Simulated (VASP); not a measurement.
OSZICAR of a VASP run on WO$_{3}$ (space group Pm-3m):

**OSZICAR**
```
       N       E                     dE             d eps       ncg     rms          rms(c)
DAV:   1     0.255325935331E+03    0.25533E+03   -0.17617E+04   400   0.167E+03
DAV:   2    -0.797597984243E+02   -0.33509E+03   -0.32055E+03   492   0.465E+02
DAV:   3    -0.975470441567E+02   -0.17787E+02   -0.17662E+02   460   0.109E+02
DAV:   4    -0.977944899292E+02   -0.24745E+00   -0.24721E+00   436   0.141E+01
DAV:   5    -0.977982120516E+02   -0.37221E-02   -0.37218E-02   448   0.176E+00    0.524E+01
DAV:   6    -0.795596045535E+02    0.18239E+02   -0.29684E+01   472   0.566E+01    0.116E+01
DAV:   7    -0.778448459104E+02    0.17148E+01   -0.18060E+00   424   0.108E+01    0.678E+00
DAV:   8    -0.814051360297E+02   -0.35603E+01   -0.86238E-01   416   0.908E+00    0.183E+00
DAV:   9    -0.781228293342E+02    0.32823E+01   -0.52050E-01   428   0.662E+00    0.515E-01
DAV:  10    -0.781515717134E+02   -0.28742E-01   -0.58719E-02   432   0.224E+00    0.461E-01
DAV:  11    -0.781081482320E+02    0.43423E-01   -0.11976E-02   432   0.110E+00    0.380E-01
DAV:  12    -0.782382775916E+02   -0.13013E+00   -0.57365E-02   408   0.240E+00    0.544E-02
DAV:  13    -0.782382395077E+02    0.38084E-04   -0.98493E-04   476   0.297E-01    0.500E-02
DAV:  14    -0.782384416494E+02   -0.20214E-03   -0.13991E-04   428   0.138E-01    0.511E-02
DAV:  15    -0.782384685895E+02   -0.26940E-04   -0.41144E-04   424   0.223E-01    0.376E-02
DAV:  16    -0.782387512643E+02   -0.28267E-03   -0.19626E-04   424   0.165E-01    0.259E-02
DAV:  17    -0.782388025293E+02   -0.51265E-04   -0.18606E-05   440   0.451E-02    0.103E-02
DAV:  18    -0.782388091412E+02   -0.66119E-05   -0.11635E-05   452   0.263E-02    0.199E-03
DAV:  19    -0.782388097937E+02   -0.65255E-06   -0.10648E-06   260   0.134E-02
   1 F= -.78238810E+02 E0= -.78238810E+02  d E =-.782388E+02
       N       E                     dE             d eps       ncg     rms          rms(c)
DAV:   1    -0.782415639603E+02   -0.27548E-02   -0.90668E-02   408   0.352E+00    0.820E-01
DAV:   2    -0.782391121455E+02    0.24518E-02   -0.53265E-03   400   0.699E-01    0.285E-01
DAV:   3    -0.782384776458E+02    0.63450E-03   -0.21089E-03   408   0.416E-01    0.688E-02
DAV:   4    -0.782382932931E+02    0.18435E-03   -0.27088E-04   416   0.179E-01    0.191E-02
DAV:   5    -0.782385057019E+02   -0.21241E-03   -0.10512E-04   412   0.114E-01    0.879E-03
DAV:   6    -0.782385102554E+02   -0.45535E-05   -0.64607E-06   448   0.301E-02    0.416E-03
DAV:   7    -0.782385125768E+02   -0.23214E-05   -0.16006E-06   216   0.112E-02    0.119E-03
DAV:   8    -0.782385148853E+02   -0.23085E-05   -0.59294E-07   216   0.878E-03    0.496E-04
DAV:   9    -0.782385156487E+02   -0.76340E-06   -0.44959E-07   208   0.718E-03
   2 F= -.78238516E+02 E0= -.78238516E+02  d E =0.294145E-03
       N       E                     dE             d eps       ncg     rms          rms(c)
DAV:   1    -0.782403711888E+02   -0.18563E-02   -0.44967E-02   408   0.247E+00    0.579E-01
DAV:   2    -0.782391538508E+02    0.12173E-02   -0.26721E-03   400   0.493E-01    0.201E-01
DAV:   3    -0.782388489576E+02    0.30489E-03   -0.10166E-03   408   0.293E-01    0.502E-02
DAV:   4    -0.782387699960E+02    0.78962E-04   -0.12320E-04   412   0.122E-01    0.117E-02
DAV:   5    -0.782388642886E+02   -0.94293E-04   -0.59455E-05   408   0.896E-02    0.621E-03
DAV:   6    -0.782388733230E+02   -0.90344E-05   -0.13361E-06   228   0.140E-02    0.300E-03
DAV:   7    -0.782388744120E+02   -0.10890E-05   -0.19486E-06   244   0.171E-02    0.893E-04
DAV:   8    -0.782388747690E+02   -0.35698E-06   -0.27818E-07   204   0.565E-03
   3 F= -.78238875E+02 E0= -.78238875E+02  d E =-.649753E-04
```

Task: Which electronic solver shows in the log?

Result: It is blocked Davidson (ALGO = Normal, or the opening steps of other solvers). The INCAR had ALGO = Normal.

Task: Can the final energy be trusted as converged?

Result: The run converged. It stopped with EDIFF = 1E-6, NELM = 100, NSW = 60 and EDIFFG = -0.02 after 3 ionic steps (r2SCAN meta-GGA, plane waves, VASP's PBE PAW potentials (set 64)).

The structure comes from a computed database's WO3 entry (Pm-3m); how it stands against other phases isn't given here. This run relaxes it. Symmetry was kept, so distortions that lower it aren't found.
